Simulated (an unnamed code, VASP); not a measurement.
# Cross-check of TiRe (Re-Ti stack, (100) layers) between VASP and the unnamed code

One calculation is typed for both programs; each brings its own data sets. How far apart do they land? The cell is taken from a series of runs on this material, whose earlier steps may have relaxed, scaled, displaced or heated it; both programs get it as it stands.

Main program and level: unnamed code; plane waves, with VASP 6.6.1 beside it; PBEsol.

**1. Starting point**

The cell holds 2 atoms: 1 Re and 1 Ti. Cell: a = 2.529 Å, b = 2.529 Å, c = 27.933 Å, α = 90.0°, β = 90.0°, γ = 90.0°. It derives from TiRe. Vacuum lies along c.

**2. The unnamed code: zone-centre phonons, PBEsol**

The unnamed code runs on its PAW soft_1 files.

Second derivatives magnify differences that forces hide, and they need a tight electronic threshold.

File input.yaml:

```yaml
crystal:
  lattice:
    - [2.5294780934, 0.0, 0.0]
    - [0.0, 2.5294780934, 0.0]
    - [0.0, 0.0, 27.9332573082]
  atoms:
    - { symbol: Re, position: [0.0, 0.0, 0.1951186408] }
    - { symbol: Ti, position: [0.5, 0.5, 0.2726617493] }
  periodic: [true, true, false]
kpoints:
  mp_grid: { grid: [6, 6, 1] }
hamiltonian:
  xc: pbesol
  pseudopotentials: { kind: paw, paw: { folder: soft_1 }, xc_functional: pbe }
scf:
  occupations: { method: methfessel_paxton, width: 0.2 }
output:
  eigenvalues: true
phonons:
  method: dfpt
  qmesh: [2, 2, 1]
  temperatures: { t_max: 1000, t_step: 50 }
  qpath:
    path: [[0.0, 0.0, 0.0], [0.0, 0.5, 0.0], [0.5, 0.5, 0.0], [0.0, 0.0, 0.0]]
    npoints: 10
```

Run with:

```console
dft run input.yaml --threads 4 --pin off --max-ram 12288MiB --backend cpu --events-out ev --progress --plain --runs-dir out
```

Numbers of over 12 decimals in the logs are rounded to 6 here.

Output:

```text
Engine: dft, aarch64-unknown-linux-gnu
Pseudopotentials: kind: paw
Pseudopotential: Re, paw, valence charge 15, recommended cutoff 420 eV (normal), soft_1/Re.paw
Pseudopotential: Ti, paw, valence charge 12, recommended cutoff 420 eV (normal), soft_1/Ti.paw
Functional definition: PBEsol
  exchange = pbesol_x
  correlation = pbesol_c
Crystal: 2 atoms, lattice volume = 178.724 Å³
Basis set: ecut = 420 eV, 3477 PW (Γ), exchange–correlation on 36×36×384 points (8 copies of the dense FFT grid, shifted against one another)
Bands: 18, of which v1, the nominal top of the filled ones, is band 14 counted from 1 (13 counted from 0)
Symmetry: 8 space group operations
k-points: 10 of 36
Non-local potential: Re, projectors of the file, l = 0: 3, l = 1: 2, l = 2: 2, l = 3: 1
Non-local potential: Ti, projectors of the file, l = 0: 3, l = 1: 2, l = 2: 3, l = 3: 1
PAW form: soft (Blöchl's): semilocal exchange-correlation on the pseudo side does not see the compensation charge
PAW frozen core: Re, regenerated for the run's functional, and the local potential with it (the file was generated under x = pbe(κ = 0.804, μ = 0.219515), c = pbe(β = 0.066725))
PAW frozen core: Ti, regenerated for the run's functional, and the local potential with it (the file was generated under x = pbe(κ = 0.804, μ = 0.219515), c = pbe(β = 0.066725))
PAW one-centre angular grid: Re, 590 points (default); XC on 64 Gauss nodes
PAW one-centre angular grid: Ti, 590 points (default); XC on 64 Gauss nodes
Initial density: superposition of atomic densities (neutral atoms: chi_scale 0, normalization atom)
Initial wavefunctions: pseudopotential atomic-orbital guess
Functional: x = pbesol(κ = 0.804, μ = 0.123457), c = pbesol(β = 0.046)
SCF iter   1: F=—  HF=-13211.936424 eV  |F-HF|=—  |Δ(HF+E_count)|=         —  Δρ=4.64e-2  dr2=2.67e1  ethr=3.10e-3  ⟨swp⟩=12.5  Hψ=1636  notcnv=0
preconditioner: auto → LDOS  [insulator: Δε(μ)=0.188 eV  Ē_g=4.686 eV  σ=0.200 eV  W_gap=0.63  n_scr=16 (ndim 8)  ℏωp=9.2 eV  f_vac=0.741  D(μ)=2.01/eV (n_scr^D=12)  ε∞_Penn≈4.9  β→1.0]
SCF iter   2: F=—  HF=-13215.017401 eV  |F-HF|=—  |Δ(HF+E_count)|=    3.08e0  S|Δr|=    0.00e0  Δρ=6.34e-2  dr2=1.42e2  ethr=3.10e-3  ⟨swp⟩=11.2  Hψ=2323  notcnv=0  recentre
automatic band count: the SCF goes on with 22 bands, as 18 were too few: they end inside the smearing window of the response
SCF iter   3: F=—  HF=-13210.230577 eV  |F-HF|=—  |Δ(HF+E_count)|=    4.79e0  S|Δr|=    0.00e0  Δρ=1.84e-2  dr2=4.24e0  ethr=3.10e-3  ⟨swp⟩=5.7  Hψ=852  notcnv=0  defer=20
SCF iter   4: F=—  HF=-13209.968503 eV  |F-HF|=—  |Δ(HF+E_count)|=   2.62e-1  S|Δr|=    0.00e0  Δρ=8.89e-3  dr2=5.72e-1  ethr=3.10e-3  ⟨swp⟩=3.0  Hψ=454  notcnv=0  defer=22
SCF iter   5: F=—  HF=-13209.898733 eV  |F-HF|=—  |Δ(HF+E_count)|=   6.98e-2  S|Δr|=    0.00e0  Δρ=5.58e-3  dr2=2.09e-1  ethr=2.12e-3  ⟨swp⟩=2.5  Hψ=355  notcnv=0  defer=20
SCF iter   6: F=—  HF=-13209.849042 eV  |F-HF|=—  |Δ(HF+E_count)|=   4.97e-2  S|Δr|=    0.00e0  Δρ=2.19e-3  dr2=3.95e-2  ethr=7.75e-4  ⟨swp⟩=3.1  Hψ=386  notcnv=0  defer=20
SCF iter   7: F=—  HF=-13209.847488 eV  |F-HF|=—  |Δ(HF+E_count)|=   1.55e-3  S|Δr|=    0.00e0  Δρ=1.04e-3  dr2=2.67e-3  ethr=1.46e-4  ⟨swp⟩=2.4  Hψ=325  notcnv=0  defer=20
SCF iter   8: F=—  HF=-13209.849065 eV  |F-HF|=—  |Δ(HF+E_count)|=   1.58e-3  S|Δr|=    0.00e0  Δρ=2.93e-4  dr2=1.77e-3  ethr=9.91e-6  ⟨swp⟩=3.7  Hψ=385  notcnv=0  defer=20
SCF iter   9: F=—  HF=-13209.848553 eV  |F-HF|=—  |Δ(HF+E_count)|=   5.12e-4  S|Δr|=    0.00e0  Δρ=1.59e-4  dr2=4.77e-4  ethr=6.56e-6  ⟨swp⟩=1.9  Hψ=247  notcnv=0  defer=20
SCF iter  10: F=—  HF=-13209.848409 eV  |F-HF|=—  |Δ(HF+E_count)|=   1.43e-4  S|Δr|=    0.00e0  Δρ=6.56e-5  dr2=1.19e-5  ethr=1.76e-6  ⟨swp⟩=2.9  Hψ=305  notcnv=0  defer=20
SCF iter  11: F=—  HF=-13209.848423 eV  |F-HF|=—  |Δ(HF+E_count)|=   1.38e-5  S|Δr|=    0.00e0  Δρ=3.64e-5  dr2=8.07e-6  ethr=4.42e-8  ⟨swp⟩=3.9  Hψ=452  notcnv=0  defer=20
SCF iter  12: F=—  HF=-13209.848425 eV  |F-HF|=—  |Δ(HF+E_count)|=   1.95e-6  S|Δr|=    0.00e0  Δρ=9.13e-6  dr2=4.46e-7  ethr=2.99e-8  ⟨swp⟩=3.3  Hψ=341  notcnv=0  defer=20
SCF iter  13: F=—  HF=-13209.848413 eV  |F-HF|=—  |Δ(HF+E_count)|=   1.25e-5  S|Δr|=    0.00e0  Δρ=3.20e-6  dr2=2.32e-8  ethr=1.65e-9  ⟨swp⟩=3.9  Hψ=388  notcnv=0  defer=20
SCF iter  14: F=—  HF=-13209.848413 eV  |F-HF|=—  |Δ(HF+E_count)|=   1.86e-7  S|Δr|=    0.00e0  Δρ=1.44e-6  dr2=2.18e-9  ethr=8.61e-11  ⟨swp⟩=4.1  Hψ=437  notcnv=0  defer=20
SCF iter  15: F=—  HF=-13209.848413 eV  |F-HF|=—  |Δ(HF+E_count)|=   4.37e-8  S|Δr|=    0.00e0  Δρ=6.72e-7  dr2=1.39e-9  ethr=8.07e-12  ⟨swp⟩=4.2  Hψ=490  notcnv=0  defer=20
SCF iter  16: F=—  HF=-13209.848413 eV  |F-HF|=—  |Δ(HF+E_count)|=   1.09e-8  S|Δr|=    0.00e0  Δρ=2.63e-7  dr2=9.74e-11  ethr=5.15e-12  ⟨swp⟩=2.4  Hψ=267  notcnv=0  defer=20
SCF iter  17: F=—  HF=-13209.848413 eV  |F-HF|=—  |Δ(HF+E_count)|=   4.98e-9  S|Δr|=    0.00e0  Δρ=7.28e-8  dr2=1.23e-11  ethr=1.00e-12  ⟨swp⟩=2.6  Hψ=295  notcnv=0  defer=20
SCF iter  18: F=-13209.848413 eV  HF=-13209.848413 eV  |F-HF|=9.64e-11  |Δ(HF+E_count)|=  5.31e-10  S|Δr|=    0.00e0  Δρ=2.89e-8  dr2=1.95e-12  ethr=1.00e-12  ⟨swp⟩=28.0  Hψ=2445  notcnv=0
SCF 1 converged in 18 iterations: F = -13209.848413 eV  dr2 = 1.95e-12
  greatest PAW one-centre occupation: 0.999 electrons in one spin orbital (limit 2), on the Re atom at site 0 (counted from 0), in its partial waves of l = 0
phonons: the bands overlap, so this run is a metal and interpolates without the dipole-dipole term. If the crystal is really an insulator or semiconductor, its LO-TO splitting is missing
NSCF: frozen V_eff on 10 k-points
NSCF: frozen V_eff on 16 k-points
DFPT response loops at q = (0, 0, 0) (fractional): preconditioner auto → none (partly filled bands, converged f_vac=0.754); β = 0.50; Broyden in place of MSR1
NSCF: frozen V_eff on 32 k-points
DFPT response loops at q = (0, -0.5, 0) (fractional): mixed as the last ones told, above
NSCF: frozen V_eff on 32 k-points
DFPT response loops at q = (-0.5, -0.5, 0) (fractional): mixed as the last ones told, above
SCF converged after 18 iterations
Stability not checked: this state was not tested for a lower state beside it, because cold or Methfessel-Paxton smearing, or corrected tetrahedra, fill the levels in a way that the test cannot read (fill_not_monotonic; see scf.lower_state_search)
Free energy (F): -13209.848413 eV
Harris-Foulkes:  -13209.848413 eV  (|F-HF|=9.64e-11)
Internal energy: -13209.845163 eV  (E = F + TS)
E sigma→0 (E₀):  -13209.847600 eV
Entropy (-TS):   -0.003250 eV (-1.625 meV/atom)
Fermi energy:    -4.718090 eV
Step filling:    the computed levels leave a gap of 0.0292 eV = 0.1 smearing widths at the electron count; against every level under it full and every level over it empty, smearing changes F+E_penalty+E_count by +2.837 meV and its σ→0 estimate by +3.650 meV
--- Per-component energies (eV) ---
  E_band       = -882.822060
  E_kinetic    = 805.080098
  E_local      = -59861.916247  (includes V_loc(G=0)·N_el)
  E_nonlocal   = 148.507142
  E_hartree    = 29393.952874
  E_xc         = -467.647086
  E_vxc        = -432.640791  (∫ρ·V_xc dr)
  E_paw        = -9594.950696  (= ΣΔE_a)
  E_vpaw       = -329.757834  (= ΣTr[D̂ρ^β])
  E_aug_tail   = -0.000026  (compensation charges beyond the density's cutoff)
  E_ewald      = 26366.756067
  E_core_change = 0.372711  (= ΣΔE_core)
  E_smearing   = -0.003250  (= −TS)
  E_closure    = 0.000000  (closes the sum)
  Σ components = -13209.848413   (vs F -13209.848413, Δ=0.00e0)
--- Band table (eV; the first three rows and the last of 10) ---
  k-point 0: bands = [... 10 lower, -9.6037, -6.4475, -6.2500, -5.0199, -4.3728, -3.6259, -3.6259, -1.2732 (-1.2732°), ... 4 higher]
  k-point 1: bands = [... 10 lower, -8.7840, -6.7574, -5.6907, -5.5710, -4.6231, -3.4695, -3.4064, -2.2930, ... 4 higher]
  k-point 2: bands = [... 10 lower, -7.6043, -6.1916, -5.8300, -4.8599, -4.1525, -3.1610, -3.0642, -2.5798, ... 4 higher]
  k-point 9: bands = [... 10 lower, -8.2857, -8.2313, -3.8897, -3.8897, -3.2519, -2.1352, 0.7367, 1.8753, ... 4 higher]
  ° read free of the cell's end (the report's vacuum.weakly_bound_levels)
--- Phonons (Γ-DFPT): 4 representative perturbations + reference (Σ response iterations 23) ---
  ASR residual: 3.849e-5 → 0.000e0 eV/Å²; symmetrization residual: 8.615e-6 eV/Å²
  ASR residual per site (eV/Å²): 3.85e-5 1.21e-5
  Γ frequencies (cm⁻¹): -17.68 -17.68 0.00 0.00 0.00 214.55
--- Phonons (arbitrary-q DFPT): 3 irreducible q on the 2×2×1 mesh ---
  q = [0.0000, 0.0000, 0.0000] (star 1, of the zone-centre solve; hermiticity 2.67e-6, symmetrization 2.54e-12): -17.68 -17.68 -0.00 -0.00 0.00 214.55
  q = [0.0000, -0.5000, 0.0000] (star 2, 6 solved perturbations on 16 of 36 k-point pairs; hermiticity 5.45e-7, symmetrization 1.48e-9): -138.44 -84.81 33.74 126.38 195.31 335.64
  q = [-0.5000, -0.5000, 0.0000] (star 1, 4 solved perturbations in 52 linear systems a pass and spin channel, the states on 16 of 36 k-point pairs; hermiticity 5.12e-7, symmetrization 3.92e-10): -128.04 -80.32 174.91 174.91 376.41 376.41
  sum rule: each row above includes the acoustic sum rule's correction from the zone centre's row sums; it moved no ω² by more than (0.26 cm⁻¹)²
  mesh force constants: q→R imaginary residual 8.86e-18; ASR residual 3.849e-5 → 0.000e0 eV/Å²; symmetrization residual 1.066e-14 eV/Å²
  interpolated dispersion: 31 rows × 6 modes
  density of states and harmonic sums: on the 24×24×1 q-mesh, interpolated from the force constants of a 2×2×1 supercell (no non-analytic term)
  largest difference from the sums on the solved wave vectors: F 1.83e-1 eV, S 2.73e-4 and C_V 9.10e-5 eV/K
  zero-point energy: 0.046577 eV/cell   skipped modes (ω ≤ 0): 162, of them read as no rigid motion or as one in doubt: 159 (1.701e0 modes/cell left out, lowest -138.44 cm⁻¹)   left out of the sums: 2.84e-1 of the cell's modes: C_V's classical limit lies that fraction below 3 k_B per atom; for a crystal, a wire or a layer, F and S can be off by more, and a phonons.interpolated_qmesh denser along its periods is the remedy for the sampling
```

Wall time 32 s (4 threads of Arm Neoverse V1, shared host); peak memory 0.7 GiB.

Reading the cycles: dr2 is the Hartree energy of the density residual (eV), the measure of convergence; HF is the Harris–Foulkes estimate of the energy, which meets the free energy F at convergence.

(Continued in part 2 of 2.)

[Lines on the potential files, build, host, timing and source positions are cut from VASP's logs without a mark.]

[Logs are printed without paths, hosts, clocks, repeated set-up lines and the standing remarks that a program may print on its own settings, such as how far it seeks lower states.]

[Hosts, paths, dates, database ids (printed as entryN), source tags and the programs' standing remarks are cut or masked in the printed files.]

[VASP runs that did not converge can be left out without a line of their own.]
